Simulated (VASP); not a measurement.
# SnGeTe3 (R3c) in VASP: relaxation of cell and atoms with PBE

Aim: the relaxation of cell and atoms of SnGeTe3 with PBE.

Everything below comes from runs of VASP 6.6.1. Logs are shortened: lines on timing, memory, paths and dates and some standing lists are left out, and cuts for length are marked.

## 1. The crystal as given

The structure is trigonal, space group R3c (No. 161). Conventional cell: a = 7.448 Å, b = 7.448 Å, c = 20.310 Å, α = 90.00°, β = 90.00°, γ = 120.00°. Sn (site symmetry 3) is surrounded by 6 Te at 2.97 to 3.11 Å. Around Ge (site symmetry 3) lie 6 Te at 2.92 to 2.95 Å. Around Te (site symmetry 1) lie 2 Ge at 2.92 to 2.95 Å and 2 Sn at 2.97 to 3.11 Å.

The cell was built by a generator and needn't be a form met in nature.

## 2. Relaxation of cell and atoms, PBE

Input file INCAR:

```
PREC = Accurate
ENCUT = 520
EDIFF = 1E-6
ISMEAR = 0
SIGMA = 0.1
LREAL = F
LASPH = T
NELM = 120
ALGO = Normal
ISIF = 3
LWAVE = F
LCHARG = F
GGA = PE
IBRION = 2
NSW = 90
EDIFFG = -0.01
KPAR = 4
```

Input file KPOINTS:

```
regular mesh
0
Gamma
  6 6 6
```

Input file POSCAR:

```
SnGeTe3
1.0
    3.7239659600      2.1500327500      6.7700000000
   -3.7239659600      2.1500327500      6.7700000000
    0.0000000000     -4.3000655000      6.7700000000
Sn Ge Te
2 2 6
Direct
    0.2909404200      0.2909404200      0.2909404200
    0.7909404200      0.7909404200      0.7909404200
    0.4894633200      0.4894633200      0.4894633200
    0.9894633200      0.9894633200      0.9894633200
    0.6017147900      0.2083205900      0.8787386200
    0.2083205900      0.8787386200      0.6017147900
    0.8787386200      0.6017147900      0.2083205900
    0.1017147900      0.3787386200      0.7083205900
    0.3787386200      0.7083205900      0.1017147900
    0.7083205900      0.1017147900      0.3787386200
```

Potentials or basis: VASP PAW PBE potentials, release 64 (Sn_d, Ge_d, Te).

The run is started by

```console
> cat potpaw_PBE.64/Sn_d/POTCAR potpaw_PBE.64/Ge_d/POTCAR potpaw_PBE.64/Te/POTCAR > POTCAR
> mpirun -np 4 vasp_std > vasp.out
```

OUTCAR:

```text
PREC = Accurate
   ENCUT = 520
   EDIFF = 1E-6
   ISMEAR = 0
   LREAL = F
   LASPH = T
   NELM = 120
   ISIF = 3
   GGA = PE
   IBRION = 2
   NSW = 90
   EDIFFG = -0.01

 ion  position               nearest neighbor table
   1  0.291  0.291  0.291-   7 2.97   5 2.97   6 2.97  10 3.11   9 3.11   8 3.11
   2  0.791  0.791  0.791-   8 2.97  10 2.97   9 2.97   5 3.11   6 3.11   7 3.11
   3  0.489  0.489  0.489-   6 2.92   5 2.92   7 2.92  10 2.95   9 2.95   8 2.95
   4  0.989  0.989  0.989-   9 2.92  10 2.92   8 2.92   5 2.95   6 2.95   7 2.95
   5  0.602  0.208  0.879-   3 2.92   4 2.95   1 2.97   2 3.11
   6  0.208  0.879  0.602-   3 2.92   4 2.95   1 2.97   2 3.11
   7  0.879  0.602  0.208-   3 2.92   4 2.95   1 2.97   2 3.11
   8  0.102  0.379  0.708-   4 2.92   3 2.95   2 2.97   1 3.11
   9  0.379  0.708  0.102-   4 2.92   3 2.95   2 2.97   1 3.11
  10  0.708  0.102  0.379-   4 2.92   3 2.95   2 2.97   1 3.11

  LATTYP: Found a trigonal (rhomboedric) cell.
 ALAT       =     8.0201909764
 COS(alpha) =     0.5688067226

  Lattice vectors:

 A1 = (   3.7239659600,   2.1500327500,   6.7700000000)
 A2 = (  -3.7239659600,   2.1500327500,   6.7700000000)
 A3 = (   0.0000000000,  -4.3000655000,   6.7700000000)

Analysis of symmetry for initial positions (statically):
=====================================================================
 Subroutine PRICEL returns:
 Original cell was already a primitive cell.

 Routine SETGRP: Setting up the symmetry group for a
 trigonal (rhombohedral) supercell.

 Subroutine GETGRP returns: Found  6 space group operations
 (whereof  3 operations were pure point group operations)
 out of a pool of 12 trial point group operations.

The static configuration has the point symmetry C_3 .
 The point group associated with its full space group is C_3v.

Analysis of symmetry for dynamics (positions and initial velocities):
=====================================================================
 Subroutine PRICEL returns:
 Original cell was already a primitive cell.

 Routine SETGRP: Setting up the symmetry group for a
 trigonal (rhombohedral) supercell.

 Subroutine GETGRP returns: Found  6 space group operations
 (whereof  3 operations were pure point group operations)
 out of a pool of 12 trial point group operations.

The dynamic configuration has the point symmetry C_3 .
 The point group associated with its full space group is C_3v.

 Subroutine INISYM returns: Found  6 space group operations
 (whereof  3 operations are pure point group operations),
 and found     1 'primitive' translations

----------------------------------------------------------------------------------------

                                     Primitive cell

  volume of cell :     325.2301

  direct lattice vectors                    reciprocal lattice vectors
     3.723965960  2.150032750  6.770000000     0.134265459  0.077518199  0.049236829
    -3.723965960  2.150032750  6.770000000    -0.134265459  0.077518199  0.049236829
     0.000000000 -4.300065500  6.770000000     0.000000000 -0.155036398  0.049236829

  length of vectors
     8.020190976  8.020190976  8.020190977     0.162666991  0.162666991  0.162666991

  position of ions in fractional coordinates (direct lattice)
     0.290940420  0.290940420  0.290940420
     0.790940420  0.790940420  0.790940420
     0.489463320  0.489463320  0.489463320
     0.989463320  0.989463320  0.989463320
     0.601714790  0.208320590  0.878738620
     0.208320590  0.878738620  0.601714790
     0.878738620  0.601714790  0.208320590
     0.101714790  0.378738620  0.708320590
     0.378738620  0.708320590  0.101714790
     0.708320590  0.101714790  0.378738620

  ion indices of the primitive-cell ions
   primitive index   ion index
                 1           1
                 2           2
                 3           3
                 4           4
                 5           5
                 6           6
                 7           7
                 8           8
                 9           9
                10          10

----------------------------------------------------------------------------------------

 KPOINTS: regular mesh

Automatic generation of k-mesh.
 Grid dimensions read from file:
 generate k-points for:    6    6    6

 Generating k-lattice:

  Cartesian coordinates                     Fractional coordinates (reciprocal lattice)
     0.022377577  0.012919700  0.008206138     0.166666667  0.000000000  0.000000000
    -0.022377577  0.012919700  0.008206138     0.000000000  0.166666667  0.000000000
     0.000000000 -0.025839400  0.008206138     0.000000000  0.000000000  0.166666667

  Length of vectors
     0.027111165  0.027111165  0.027111165

  Shift w.r.t. Gamma in fractional coordinates (k-lattice)
     0.000000000  0.000000000  0.000000000

 Subroutine IBZKPT returns following result:
 ===========================================

 Found     32 irreducible k-points:

 Following reciprocal coordinates:
            Coordinates               Weight
  0.000000  0.000000  0.000000      1.000000
  0.166667  0.000000  0.000000      6.000000
  0.333333  0.000000  0.000000      6.000000
  0.500000  0.000000 -0.000000      3.000000
  0.166667  0.166667  0.000000      6.000000
  0.333333  0.166667  0.000000     12.000000
[... 16 lines left out ...]
  0.500000  0.500000  0.166667      6.000000
 -0.333333  0.500000  0.166667     12.000000
 [... further k-points ...]
   k-points           NKPTS =     32   k-points in BZ     NKDIM =     32   number of bands    NBANDS=     55
   number of dos      NEDOS =    301   number of ions     NIONS =     10
   total plane-waves  NPLWV = 216000
   dimension x,y,z NGX =    60 NGY =   60 NGZ =   60
   dimension x,y,z NGXF=   120 NGYF=  120 NGZF=  120
   ions per type =               2   2   6
   NGX,Y,Z   is equivalent  to a cutoff of  12.44, 12.44, 12.44 a.u.
   NGXF,Y,Z  is equivalent  to a cutoff of  24.87, 24.87, 24.87 a.u.
 SYSTEM =  unknown system
   PREC   = accura    normal or accurate (medium, high low for compatibility)
   ISTART =      0    job   : 0-new  1-cont  2-samecut
   ICHARG =      2    charge: 1-file 2-atom 10-const
   ISPIN  =      1    spin polarized calculation?
   LNONCOLLINEAR =      F non collinear calculations
   LSORBIT =      F    spin-orbit coupling
   LASPH  =      T    aspherical Exc in radial PAW
   ENCUT  =  520.0 eV  38.22 Ry    6.18 a.u.  14.91 14.91 14.91*2*pi/ulx,y,z
   NELM   =    120;   NELMIN=  2; NELMDL= -5     # of ELM steps
   EDIFF  = 0.1E-05   stopping-criterion for ELM
   LREAL  =      F    real-space projection
   EDIFFG = -.1E-01   stopping-criterion for IOM
   NSW    =     90    number of steps for IOM
   IBRION =      2    ionic relax: 0-MD 1-quasi-New 2-CG
   NFREE  =      1    steps in history (QN), initial steepest desc. (CG)
   ISIF   =      3    stress and relaxation
   ISYM   =      2    0-nonsym 1-usesym 2-fastsym
   POTIM  = 0.5000    time-step for ionic-motion
   TEBEG  =    0.0;   TEEND  =   0.0 temperature during run
   PSTRESS=    0.0 pullay stress
   NELECT =      92.0000    total number of electrons
   NUPDOWN=      -1.0000    fix difference up-down
   EMIN   =  10.00;   EMAX   =-10.00  energy-range for DOS
   EFERMI =   0.00;   METHOD = LEGACY
   ISMEAR =     0;   SIGMA  =   0.10  broadening in eV -4-tet -1-fermi 0-gaus
   EFERMI_NEDOS =   21; number of points for ismear=-14 and -15
   IALGO  =     38    algorithm
   IMIX   =      4    mixing-type and parameters
     AMIX     =   0.40;   BMIX     =  1.00
     AMIX_MAG =   1.60;   BMIX_MAG =  1.00
  volume/ion in A,a.u.               =      32.52       219.48
  Fermi-wavevector in a.u.,A,eV,Ry     =   1.074667  2.030826 15.713490  1.154909
  Thomas-Fermi vector in A             =   2.210502
   LORBIT       =      0    0 simple, 1 ext, 2 COOP (PROOUT), +10 PAW based schemes
   GGA     = PE    functional components
   LHFCALC =     F    Hartree Fock is set to
   AEXX    =    0.0000 exact exchange contribution
   IVDW    =     0    specifies the selected vdW correction
   LEPSILON=     F    determine dielectric tensor
   LRPA    =     F    only Hartree local field effects (RPA)
 conjugate gradient relaxation of ions
 non-spin polarized calculation
 Gauss-broadening in eV      SIGMA  =   0.10
  energy-cutoff  :      520.00
  volume of cell :      325.23
 maximum number of plane-waves:      8774
   NGX = 29   NGY = 29   NGZ = 29

--------------------------------------- Ionic step        1  -------------------------------------------

 number of electron      92.0000013 magnetization

 Free energy of the ion-electron system (eV)
  ---------------------------------------------------
  ext. energy  EPLUGINS =         0.00000000
  ---------------------------------------------------
  free energy    TOTEN  =       -35.79967062 eV

  energy without entropy =      -35.77483961  energy(sigma->0) =      -35.78725512

------------------------ aborting loop because EDIFF is reached ----------------------------------------

  FORCE on cell =-STRESS in cart. coord.  units (eV):
  Direction    XX          YY          ZZ          XY          YZ          ZX
  --------------------------------------------------------------------------------------
  -------------------------------------------------------------------------------------
  Total        0.6523390      0.6523390      0.1830731      0.0000000      0.0000000     -0.0000000
  in kB        3.2136106      3.2136106      0.9018709      0.0000000      0.0000000     -0.0000000
  external PRESSURE =       2.4430307 kB  Pullay stress =       0.0000000 kB
[... 113 lines left out ...]
  FREE ENERGIE OF THE ION-ELECTRON SYSTEM (eV)
  ---------------------------------------------------
  free  energy   TOTEN  =       -35.8069819818 eV

  energy  without entropy=      -35.7823329224  energy(sigma->0) =      -35.79465745

[... ionic steps 4 to 27 ...]

--------------------------------------- Ionic step       28  -------------------------------------------

 number of electron      92.0000004 magnetization

------------------------ aborting loop because EDIFF is reached ----------------------------------------
[... 83 lines left out ...]
--------------------------------------- Ionic step       30  -------------------------------------------

 number of electron      92.0000004 magnetization

 Free energy of the ion-electron system (eV)
  ---------------------------------------------------
  ext. energy  EPLUGINS =         0.00000000
  ---------------------------------------------------
  free energy    TOTEN  =       -35.83679487 eV

  energy without entropy =      -35.81566498  energy(sigma->0) =      -35.82622992

 E-fermi :   4.9602     XC(G=0):  -9.0147

 val. band max:        4.9577821309   @ k =  -0.1667   0.1667   0.0000
 cond. band min:       4.9791764742   @ k =   0.3333   0.3333   0.0000
 fundamental gap:      0.0213943433
 Fermi energy:         4.9601511897

 k-point     1 :       0.0000    0.0000    0.0000
  band No.  band energies     occupation
      1     -19.5887      2.00000
      2     -19.5887      2.00000
      3     -19.5880      2.00000
      4     -19.5880      2.00000
      5     -19.5796      2.00000
      6     -19.5796      2.00000
[... 1381 lines left out ...]
     54       7.9788      0.00000
     55       8.6122      0.00000

 [... further k-points ...]
[... 5 lines left out ...]
  --------------------------------------------------------------------------------------
  -------------------------------------------------------------------------------------
  Total       -0.0621098     -0.0621098      0.0320305      0.0000000      0.0000000     -0.0000000
  in kB       -0.3035339     -0.3035339      0.1565345      0.0000000      0.0000000     -0.0000000
  external PRESSURE =      -0.1501778 kB  Pullay stress =       0.0000000 kB
[... 25 lines left out ...]
  FREE ENERGIE OF THE ION-ELECTRON SYSTEM (eV)
  ---------------------------------------------------
  free  energy   TOTEN  =       -35.8367948690 eV

  energy  without entropy=      -35.8156649808  energy(sigma->0) =      -35.82622992

 reached required accuracy - stopping structural energy minimisation
```

It took 74 min on 4 MPI ranks of Intel Xeon Platinum 8488C (Sapphire Rapids), shared host; peak memory 0.88 GiB.

What came out:

| Property | Result |
| --- | --- |
| Free energy | -35.8368 eV |
| Relaxed volume | 32.78 Å³/atom |
| Relaxed cell | a = 8.056 Å, b = 8.056 Å, c = 8.056 Å, α = 55.13°, β = 55.13°, γ = 55.13° |
| Space group after relaxing (to 0.05 Å) | R3c (No. 161) |
| Energy gained by relaxing | 3.7 meV/atom |
| Ionic steps | 30 |
| Pressure after relaxing | 0.0 GPa |
| Largest force after relaxing | 0.010 eV/Å |
| Band gap on the k mesh | none (metal or under the smearing width) |

Forces in eV/Å, atoms in the order of the input:
```
Sn   0.000  0.000  0.000
Sn   0.000  0.000  0.000
Ge   0.000  0.000 -0.010
Ge   0.000  0.000 -0.010
Te   0.004 -0.003  0.003
Te  -0.004 -0.002  0.003
Te   0.001  0.005  0.003
Te  -0.001  0.005  0.003
Te   0.004 -0.002  0.003
Te  -0.004 -0.003  0.003
```

Step by step:
```tsv
step	energy change (eV)	largest force (eV/Å)	pressure (GPa)	volume (Å³)
1	0.0000	0.1489	0.24	325.23
2	-0.0059	0.1383	-0.04	327.57
3	-0.0073	0.1321	-0.23	329.21
4	-0.0122	0.1123	-0.14	328.83
5	-0.0183	0.0702	0.00	328.09
6	-0.0142	0.1258	0.37	326.60
7	-0.0194	0.0721	0.11	327.64
8	-0.0228	0.0671	0.01	328.69
9	-0.0265	0.0544	-0.22	331.22
10	-0.0293	0.0499	-0.13	330.58
11	-0.0317	0.0478	0.03	329.57
12	-0.0319	0.0496	0.11	329.17
13	-0.0332	0.0343	0.03	329.76
14	-0.0336	0.0263	-0.04	330.28
15	-0.0340	0.0270	0.01	329.92
16	-0.0345	0.0287	0.05	329.14
17	-0.0340	0.0334	0.19	327.58
18	-0.0346	0.0299	0.09	328.73
19	-0.0348	0.0277	0.07	328.80
20	-0.0353	0.0228	0.00	328.99
21	-0.0351	0.0339	-0.11	329.39
22	-0.0354	0.0208	-0.03	329.15
23	-0.0356	0.0194	-0.03	329.03
24	-0.0363	0.0172	-0.01	328.64
25	-0.0368	0.0165	0.04	327.87
26	-0.0369	0.0158	-0.06	328.38
27	-0.0369	0.0150	0.00	328.16
28	-0.0369	0.0145	-0.04	328.24
29	-0.0370	0.0123	-0.02	328.05
30	-0.0371	0.0100	-0.02	327.84
```

Final structure:
```
Sn Ge Te
1.0
     3.72792    2.15232    6.80987
    -3.72792    2.15232    6.80987
     0.00000   -4.30464    6.80987
Sn Ge Te
2 2 6
Direct
  0.29659 0.29659 0.29659
  0.79659 0.79659 0.79659
  0.48262 0.48262 0.48262
  0.98262 0.98262 0.98262
  0.59507 0.21388 0.88102
  0.21388 0.88102 0.59507
  0.88102 0.59507 0.21388
  0.09506 0.38102 0.71388
  0.38102 0.71388 0.09507
  0.71388 0.09507 0.38102
```

The run has no spin-orbit coupling, so splittings on Te are missing.
